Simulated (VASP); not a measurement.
**InAs (F-43m): a series in uniaxial stress along [001]**

Strain engineering needs slopes: what does uniaxial stress along [001] do to the lattice and the band edges of InAs?

Program: VASP 6.6.1. Level of theory: PBEsol; plane waves and PAW (In_d, As), in the first sound run; inputs show where later runs differ. Results are calculated unless marked as measured.

### Step 1. The structure

It takes space group F-43m (No. 216, cubic). The conventional cell has a = 6.058 Å, b = 6.058 Å, c = 6.058 Å, α = 90.00°, β = 90.00°, γ = 90.00°. In has 4 As at 2.62 Å nearest. Nearest to As lie 4 In at 2.62 Å. Farther neighbours are not listed.

Coordinates:

```xyz
2
Lattice="0.0000 3.0290 3.0290 3.0290 0.0000 3.0290 3.0290 3.0290 0.0000" Properties=species:S:1:pos:R:3 pbc="T T T"
In    0.0000    0.0000    0.0000
As    1.5145    1.5145    1.5145
```

### Step 2. Relax the crystal, PBEsol

The series starts from the cell that this level prefers, so that zero strain is near zero stress.

This step took 2 runs in a row; the last is shown.

Level: PBEsol; plane waves and PAW (In_d, As).

File INCAR:

```
SYSTEM = InAs
PREC = Accurate
ENCUT = 450
EDIFF = 1E-07
NELM = 120
ISMEAR = 0
SIGMA = 0.02
LREAL = .FALSE.
ALGO = Normal
GGA = PS
NBANDS = 15
LASPH = .TRUE.
LORBIT = 11
LWAVE = .FALSE.
LCHARG = .FALSE.
KPAR = 16
IBRION = 2
NSW = 40
ISIF = 3
EDIFFG = -0.005
POTIM = 0.4
```

File POSCAR:

```
InAs
1.0
    0.0000000000      3.0456045434      3.0456045434
    3.0456045434      0.0000000000      3.0456045434
    3.0456045434      3.0456045434      0.0000000000
In As
1 1
Direct
    0.0000000000      0.0000000000      0.0000000000
    0.2500000000      0.2500000000      0.2500000000
```

File KPOINTS:

```
Automatic mesh
0
Gamma
9 9 9
0 0 0
```

PAW data sets: In_d and As (PBE family, release 64).

Run with:

```console
mpirun -np 16 vasp_std
```

Log:

```text
[banner, memory and clock lines left out]
running   16 mpi-ranks, on    1 nodes
[...]
|                                                                             |
|           W    W    AA    RRRRR   N    N  II  N    N   GGGG   !!!           |
|           W    W   A  A   R    R  NN   N  II  NN   N  G    G  !!!           |
|           W    W  A    A  R    R  N N  N  II  N N  N  G       !!!           |
|           W WW W  AAAAAA  RRRRR   N  N N  II  N  N N  G  GGG   !            |
|           WW  WW  A    A  R   R   N   NN  II  N   NN  G    G                |
|           W    W  A    A  R    R  N    N  II  N    N   GGGG   !!!           |
|                                                                             |
|     For optimal performance we recommend to set                             |
|       NCORE = 2 up to number-of-cores-per-socket                            |
|     NCORE specifies how many cores store one orbital (NPAR=cpu/NCORE).      |
|     This setting can greatly improve the performance of VASP for DFT.       |
[...]
|     You enforced a specific xc type in the INCAR file but a different       |
|     [... a line on the potential file left out ...]
|     I HOPE YOU KNOW WHAT YOU ARE DOING!                                     |
|                                                                             |

 LDA part: xc-table for (Slater+PW92), standard interpolation
 POSCAR, INCAR and KPOINTS ok, starting setup
[...]
entering main loop
       N       E                     dE             d eps       ncg     rms          rms(c)
DAV:   1     0.105999339054E+03    0.10600E+03   -0.77527E+03  1050   0.116E+03
DAV:   2    -0.172912698464E+01   -0.10773E+03   -0.10374E+03  1127   0.283E+02
DAV:   3    -0.860209019906E+01   -0.68730E+01   -0.68405E+01  1372   0.745E+01
DAV:   4    -0.877300027279E+01   -0.17091E+00   -0.17088E+00  1349   0.133E+01
[...]
DAV:  12    -0.848898196080E+01    0.26914E-08   -0.57608E-06  1183   0.252E-02    0.840E-03
DAV:  13    -0.848898207492E+01   -0.11412E-06   -0.11745E-06  1407   0.598E-03    0.393E-03
DAV:  14    -0.848898201899E+01    0.55938E-07   -0.64297E-08   967   0.256E-03
   1 F= -.84889820E+01 E0= -.84889609E+01  d E =-.848898E+01
[...]
reached required accuracy - stopping structural energy minimisation
```

Wall time 3.6 s (16 MPI ranks of Intel Xeon 6975P-C (Granite Rapids), shared host); peak memory 3 GiB.

Lines that name or quote the potential files are left out of all logs, and their timing lines are given in words.

Parts of OUTCAR (step 2):

```text
  Total        0.0020639      0.0020639      0.0020639      0.0000000      0.0000000      0.0000000
  in kB        0.0585247      0.0585247      0.0585247      0.0000000      0.0000000      0.0000000
  external PRESSURE =       0.0585247 kB  Pullay stress =       0.0000000 kB

 POSITION                                       TOTAL-FORCE (eV/Angst)
 -----------------------------------------------------------------------------------
      0.00000      0.00000      0.00000         0.000000      0.000000     -0.000000
      1.52280      1.52280      1.52280        -0.000000     -0.000000      0.000000
 -----------------------------------------------------------------------------------
    total drift:                                0.000000      0.000000      0.000000

  FREE ENERGIE OF THE ION-ELECTRON SYSTEM (eV)
  ---------------------------------------------------
  free  energy   TOTEN  =        -8.4889820190 eV

  energy  without entropy=       -8.4889396974  energy(sigma->0) =       -8.48896086

 reached required accuracy - stopping structural energy minimisation

[... 3 further parts left out ...]
[key lines of the parts left out:]
E-fermi :   4.1613
```

Read from the output:

| Property | Result |
| --- | --- |
| energy(sigma→0) of the program | -8.4890 eV |
| stress, compression positive | xx, yy, zz 0.01, 0.01, 0.01 GPa |
| volume | 56.500 Å³ |
| ionic steps | 1 |

### Step 3. Strain across the axis, PBEsol

One member in full: the axis is strained by -2 %, and the two directions across it are strained alike until their mean stress is under 0.012 GPa or five steps are spent.

This step took 3 runs, each at a new trial strain with the atoms of the one before; the last is shown.

Level: PBEsol; plane waves and PAW (In_d, As); cell typed or built by script.

INCAR, as its differences from that of step 2:

```diff
@@ -15,7 +15,7 @@
 LCHARG = .FALSE.
-KPAR = 16
-IBRION = 2
-NSW = 40
-ISIF = 3
-EDIFFG = -0.005
-POTIM = 0.4
+KPAR = 4
+IBRION = 1
+NSW = 25
+ISIF = 2
+EDIFFG = -0.004
+POTIM = 0.3
```

File POSCAR:

```
InAs
1.0
    0.0000000000      3.0683609150      2.9846924530
    3.0683609150      0.0000000000      2.9846924530
    3.0683609150      3.0683609150      0.0000000000
In As
1 1
Direct
    0.0000000000      0.0000000000      0.0000000000
    0.2500000000      0.2500000000      0.2500000000
```

KPOINTS is that of step 2.

Run with:

```console
mpirun -np 4 vasp_std
```

Log:

```text
[banner, memory and clock lines left out]
running    4 mpi-ranks, on    1 nodes
[...]
[... a notice as in an earlier step ...]

 LDA part: xc-table for (Slater+PW92), standard interpolation
 POSCAR, INCAR and KPOINTS ok, starting setup
[...]
entering main loop
       N       E                     dE             d eps       ncg     rms          rms(c)
DAV:   1     0.108514934374E+03    0.10851E+03   -0.76161E+03  2271   0.115E+03
DAV:   2    -0.143730771749E+01   -0.10995E+03   -0.10593E+03  2488   0.289E+02
DAV:   3    -0.859025178618E+01   -0.71529E+01   -0.71223E+01  2845   0.762E+01
DAV:   4    -0.877075410740E+01   -0.18050E+00   -0.18046E+00  2864   0.137E+01
[...]
DAV:  12    -0.848588237333E+01    0.15663E-06   -0.57019E-06  2628   0.270E-02    0.766E-03
DAV:  13    -0.848588247212E+01   -0.98789E-07   -0.12245E-06  2992   0.599E-03    0.355E-03
DAV:  14    -0.848588241805E+01    0.54065E-07   -0.59691E-08  2084   0.255E-03
   1 F= -.84858824E+01 E0= -.84858824E+01  d E =-.848588E+01
 BRION: g(F)=  0.366E-47 g(S)=  0.000E+00
 reached required accuracy - stopping structural energy minimisation
```

Run time: 8.4 s. Hardware: 4 MPI ranks; peak memory 0.75 GiB.

Parts of OUTCAR (step 3):

```text
  Total       -0.0002496     -0.0002496      0.3057848      0.0000000     -0.0000000      0.0000000
  in kB       -0.0071154     -0.0071154      8.7173416      0.0000000     -0.0000000      0.0000000
  external PRESSURE =       2.9010369 kB  Pullay stress =       0.0000000 kB

 POSITION                                       TOTAL-FORCE (eV/Angst)
 -----------------------------------------------------------------------------------
      0.00000      0.00000      0.00000         0.000000      0.000000      0.000000
      1.53418      1.53418      1.49235        -0.000000     -0.000000     -0.000000
 -----------------------------------------------------------------------------------
    total drift:                                0.000000      0.000000     -0.000000

  FREE ENERGIE OF THE ION-ELECTRON SYSTEM (eV)
  ---------------------------------------------------
  free  energy   TOTEN  =        -8.4858824181 eV

  energy  without entropy=       -8.4858824160  energy(sigma->0) =       -8.48588242

[... 1 part as in an earlier step ...]

[... 3 further parts left out ...]
[key lines of the parts left out:]
E-fermi :   4.2292
```

Numbers from this step:

```
energy(sigma→0) of the program : -8.4859 eV
stress, compression positive   : xx, yy, zz 0.00, 0.00, 0.87 GPa
ionic steps                    : 1
```

### Step 4. Band edges, HSE06

Short lines in KPOINTS_OPT sample the zone centre along and across the axis, for masses, and the other valleys.

Level: HSE06; plane waves and PAW (In_d, As); cell typed or built by script.

File INCAR:

```
SYSTEM = InAs
PREC = Accurate
ENCUT = 450
EDIFF = 1E-06
NELM = 100
ISMEAR = 0
SIGMA = 0.02
LREAL = .FALSE.
ALGO = Normal
LHFCALC = .TRUE.
AEXX = 0.25
GGA = PE
HFSCREEN = 0.2
LASPH = .TRUE.
NBANDS = 14
PRECFOCK = Fast
LWAVE = .FALSE.
LCHARG = .FALSE.
KPAR = 4
```

POSCAR is that of step 3.

File KPOINTS:

```
Automatic mesh
0
Gamma
4 4 4
0 0 0
```

File KPOINTS_OPT:

```
Line mode
6
Line-mode
Reciprocal
  0.00000000   0.00000000   0.00000000
  0.02375143   0.02375143   0.00000000

  0.00000000   0.00000000   0.00000000
  0.00000000  -0.02441724  -0.02441724

  0.31000000   0.31000000   0.00000000
  0.50000000   0.50000000   0.00000000

  0.00000000   0.31000000   0.31000000
  0.00000000   0.50000000   0.50000000

  0.45000000   0.45000000   0.45000000
  0.50000000   0.50000000   0.50000000

  0.45000000   0.00000000   0.00000000
  0.50000000   0.00000000   0.00000000

  0.42500000   0.42500000   0.00000000
  0.42500000   0.44941724   0.02441724

  0.50000000   0.50000000   0.50000000
  0.48273440   0.51726560   0.50000000
```

Run with:

```console
mpirun -np 4 vasp_std
```

Log:

```text
[banner, memory and clock lines left out]
running    4 mpi-ranks, on    1 nodes
[...]
LDA part: xc-table for (Slater+PW92), standard interpolation
 found WAVECAR, reading the header
 POSCAR, INCAR and KPOINTS ok, starting setup
[...]
reading WAVECAR
 the WAVECAR file was read successfully
 initial charge from wavefunction
 entering main loop
       N       E                     dE             d eps       ncg     rms          rms(c)
DAV:   1    -0.912479672478E+01   -0.91248E+01   -0.67054E-01   442   0.126E+01    0.345E+00
DAV:   2    -0.913746287369E+01   -0.12666E-01   -0.54456E-02   482   0.211E+00    0.393E+00
DAV:   3    -0.913511916807E+01    0.23437E-02   -0.33833E-03   500   0.846E-01    0.271E+00
DAV:   4    -0.913445206754E+01    0.66710E-03   -0.80177E-04   474   0.353E-01    0.171E+00
DAV:   5    -0.913431729623E+01    0.13477E-03   -0.21554E-04   460   0.163E-01    0.106E+00
DAV:   6    -0.913428150728E+01    0.35789E-04   -0.32726E-05   422   0.740E-02    0.644E-01
DAV:   7    -0.913427078658E+01    0.10721E-04   -0.77077E-06   400   0.351E-02    0.387E-01
DAV:   8    -0.913426826521E+01    0.25214E-05   -0.31286E-06   388   0.177E-02    0.232E-01
DAV:   9    -0.913426835437E+01   -0.89165E-07   -0.11247E-06   292   0.935E-03
   1 F= -.91342684E+01 E0= -.91342684E+01  d E =-.201505E-19
 Start KPOINTS_OPT (optional k-point list driver)
k-point batch [1-13\48]
       N       E                     dE             ncg
DAV:   1     0.452101232586E+03   -0.40923E+03      364
DAV:   2    -0.136686116312E+04   -0.18190E+04      370
DAV:   3    -0.151156076203E+04   -0.14470E+03      466
DAV:   4    -0.152100968422E+04   -0.94489E+01      416
DAV:   5    -0.152121275618E+04   -0.20307E+00      514
DAV:   6    -0.152121730549E+04   -0.45493E-02      474
DAV:   7    -0.152121736761E+04   -0.62117E-04      514
DAV:   8    -0.152121736820E+04   -0.59259E-06      338
[...]
k-point batch [40-48\48]
       N       E                     dE             ncg
DAV:   1     0.226055276495E+04   -0.48017E+04      258
DAV:   2     0.108691834831E+04   -0.11736E+04      270
DAV:   3     0.995860059986E+03   -0.91058E+02      324
DAV:   4     0.992975307673E+03   -0.28848E+01      332
DAV:   5     0.992875382870E+03   -0.99925E-01      376
DAV:   6     0.992871754837E+03   -0.36280E-02      356
DAV:   7     0.992871694869E+03   -0.59968E-04      352
DAV:   8     0.992871694092E+03   -0.77661E-06      242
```

It took 3 min on 4 MPI ranks; peak memory 1.1 GiB.

Parts of OUTCAR (step 4):

```text
  LATTYP: Found a body centered tetragonal cell.
 ALAT       =     4.3393176202
 C/A-ratio  =     1.3756506042

 Subroutine GETGRP returns: Found  8 space group operations
 (whereof  8 operations were pure point group operations)

The static configuration has the point symmetry D_2d.

 Found     13 irreducible k-points:

   k-points           NKPTS =     13   k-points in BZ     NKDIM =     64   number of bands    NBANDS=     14

   dimension x,y,z NGX =    30 NGY =   30 NGZ =   30
   dimension x,y,z NGXF=    60 NGYF=   60 NGZF=   60

   ENCUT  =  450.0 eV  33.07 Ry    5.75 a.u.   7.40  7.40  7.51*2*pi/ulx,y,z

   NELECT =      18.0000    total number of electrons

  exchange ACFDT corr.  =         0.00000000  see jH, gK, PRB 81, 115126

 E-fermi :   4.1507

 k-point     1 :       0.0000    0.0000    0.0000
  band No.  band energies     occupation
    ...
      5     -12.0620      2.00000
      6      -8.9617      2.00000
      7       3.8950      2.00000
      8       3.8950      2.00000
      9       4.0295      2.00000
     10       4.4355      0.00000
     11       8.5880      0.00000
     12       8.6455      0.00000
     13       8.6455      0.00000
     14      12.3660      0.00000

 k-point     2 :       0.2500    0.0000    0.0000
  band No.  band energies     occupation
    ...
      5     -12.0599      2.00000
      6      -8.3234      2.00000
      7       0.0746      2.00000
      8       3.2721      2.00000
      9       3.4175      2.00000
     10       5.8867      0.00000
     11       9.3360      0.00000
     12       9.3789      0.00000
     13       9.9572      0.00000
     14      13.1120      0.00000

 POSITION                                       TOTAL-FORCE (eV/Angst)
 -----------------------------------------------------------------------------------
      0.00000      0.00000      0.00000        -0.000000     -0.000000      0.000000
      1.53418      1.53418      1.49235         0.000000      0.000000      0.000000
 -----------------------------------------------------------------------------------
    total drift:                               -0.000002     -0.000001      0.000002

  FREE ENERGIE OF THE ION-ELECTRON SYSTEM (eV)
  ---------------------------------------------------
  free  energy   TOTEN  =        -9.1342683544 eV

  energy  without entropy=       -9.1342683544  energy(sigma->0) =       -9.13426835

[... 1 part as in an earlier step ...]

[... 7 further parts left out ...]
```

Read from the output:

| Item | Value |
| --- | --- |
| energy(sigma→0) of the program | -9.1343 eV |

### Step 5. The table

Hybrid runs start from orbitals of a short PBEsol run, not shown.

The other members went through these steps as far as the tables show, with the same cutoff and, step by step, the same mesh; 42 runs are not shown. The session took 2.0 core hours (wall time by ranks) on a shared machine.

| strain along the axis (%) | strain across the axis (%) | stress along the axis, tension positive (GPa) | energy above the unstrained row (meV/atom) |
| --- | --- | --- | --- |
| -2.000 | 0.747 | -0.872 | 1.539 |
| -1.500 | 0.561 | -0.655 | 0.855 |
| -1.000 | 0.377 | -0.433 | 0.373 |
| -0.500 | 0.192 | -0.212 | 0.091 |
| 0 | 0.000 | -0.006 | 0.000 |
| 0.500 | -0.178 | 0.222 | 0.090 |
| 1.000 | -0.354 | 0.466 | 0.388 |
| 1.500 | -0.528 | 0.715 | 0.902 |
| 2.000 | -0.699 | 0.969 | 1.632 |

Slopes at zero strain, from cubics through all rows: strain ratio -0.367, stress over strain 45 GPa.

Band edges at HSE06, counted from the valence-band top at Γ, with one row partly withheld:

| strain along the axis (%) | gap (eV) | conduction band at Γ (eV) | Δ or X valley along z (eV) | Δ or X valley along x (eV) | L valley along [111] (eV) | L valley along [-111] (eV) | second valence level below the top (eV) | third valence level below the top (eV) |
| --- | --- | --- | --- | --- | --- | --- | --- | --- |
| -2.000 | 0.406 | 0.406 | 1.996 | 2.131 | 1.553 | 1.553 | 0.135 | 0.135 |
| -1.500 | 0.421 | 0.421 | 2.041 | 2.143 | 1.575 | 1.575 | 0.102 | 0.102 |
| -1.000 | ? | ? | 2.087 | 2.155 | 1.597 | 1.597 | 0.069 | 0.069 |
| -0.500 | 0.451 | 0.451 | 2.134 | 2.168 | 1.617 | 1.617 | 0.035 | 0.035 |
| 0 | 0.468 | 0.468 | 2.181 | 2.181 | 1.638 | 1.638 | 0.000 | 0.000 |
| 0.500 | 0.447 | 0.447 | 2.194 | 2.161 | 1.622 | 1.622 | 0.000 | 0.035 |
| 1.000 | 0.426 | 0.426 | 2.207 | 2.140 | 1.605 | 1.605 | 0.000 | 0.070 |
| 1.500 | 0.405 | 0.405 | 2.220 | 2.120 | 1.586 | 1.586 | 0.000 | 0.105 |
| 2.000 | 0.382 | 0.382 | 2.233 | 2.100 | 1.566 | 1.566 | 0.000 | 0.141 |

Conduction masses, in electron masses:

| strain along the axis (%) | conduction mass at Γ, along the axis | conduction mass at Γ, across it | L [111] mass, longitudinal | L [111] mass, transverse along [1-10] |
| --- | --- | --- | --- | --- |
| -2.000 | 0.027 | 0.032 | 1.864 | 0.112 |
| -1.500 | 0.028 | 0.031 | 1.847 | 0.113 |
| -1.000 | 0.028 | 0.030 | 1.879 | 0.114 |
| -0.500 | 0.029 | 0.030 | 1.873 | 0.115 |
| 0 | 0.029 | 0.029 | 1.880 | 0.117 |
| 0.500 | 0.029 | 0.028 | 1.878 | 0.118 |
| 1.000 | 0.030 | 0.027 | 1.888 | 0.119 |
| 1.500 | 0.030 | 0.027 | 1.867 | 0.120 |
| 2.000 | 0.031 | 0.026 | 1.880 | 0.121 |

### Step 6. A fit to the known rows

The quantity to fit is the conduction level at Γ above the mean of the three top valence levels at HSE06: 0.495, 0.489, 0.474, 0.468, 0.459, 0.450, 0.440, 0.429 eV in the rows shown.

Fitting a parabola to the 8 known rows (e: strain in %) gives E = − 0.001287 e² − 0.01654 e + 0.4673 in eV; the residuals are 3.4e-4 eV r.m.s.

At e = -1 this predicts 0.4825 eV.

### Step 7. The withheld row

The calculation gives 0.4818 eV, so the prediction is 0.0007 eV too high, more than twice the residual of the fit.

### Step 8. Summary of results

* Poisson ratio: 0.367
* Young's modulus along the axis: 45 GPa
* gap of the unstrained cell, HSE06: 0.47 eV
* slope at zero strain of the conduction level at Γ above the mean of the three top valence levels, HSE06: -17 meV per %
* error of the predicted row: 0.7 meV
* valence shear potential |b|, HSE06: 1.69 eV

In words: As a check, the curvature of the energy gives 43 GPa for the same modulus (energy per volume = E/2 × strain²), 2 % from the slope of the stress. At HSE06 the lowest conduction valley is Γ throughout, and the gap runs between 0.38 and 0.47 eV. Without spin-orbit coupling the three valence levels split by 3|b| times the difference of the strains; the rows within 1 % give |b| = 1.69 eV. The gap at PBEsol is under 0.05 eV in some or all rows and is left out; the elastic columns come from such cells and can be uneven. Hole masses are left out throughout, since the top bands are degenerate or cross in many series; of conduction masses, those of the Γ, L and (for Si and Ge under (001) strain) Δ valleys are kept where they change by under an eighth between rows. HSE06 ran on a coarser mesh than the semilocal levels. Spin-orbit coupling is left out at HSE06, so the valence splittings there lack it. Δ or X levels are the lowest on their line, refined by a parabola unless they lie at X; the gap is read from all points sampled and can differ from the lowest valley by some meV, or by tens of meV where strain moves the valence top off Γ. Temperature, zero-point motion and excitons are left out.

[Lines on the potential files, build, host, timing and source positions are cut from VASP's logs without a mark.]

[Logs are printed without paths, hosts, clocks, repeated set-up lines and the standing remarks that a program may print on its own settings, such as how far it seeks lower states.]

[Hosts, paths, dates, database ids (printed as entryN), source tags and the programs' standing remarks are cut or masked in the printed files.]

[In band tables of VASP the shares of atoms and orbitals are scaled to a sum of 1 inside the atoms' spheres.]
